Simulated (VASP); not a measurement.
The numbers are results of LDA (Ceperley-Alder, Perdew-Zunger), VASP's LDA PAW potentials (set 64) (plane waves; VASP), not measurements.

Gaps are without spin-orbit coupling.

### Question
Order these relaxed crystals by band gap, smallest first: BN, P6_3mc (186); PbI2, P6_3mc (186); PbF2, Fm-3m (225); BaCd2P2, P-3m1 (164).

### Answer
BaCd2P2, P-3m1 (164) (0.67 eV), PbI2, P6_3mc (186) (1.93 eV), PbF2, Fm-3m (225) (4.20 eV), BN, P6_3mc (186) (4.91 eV)
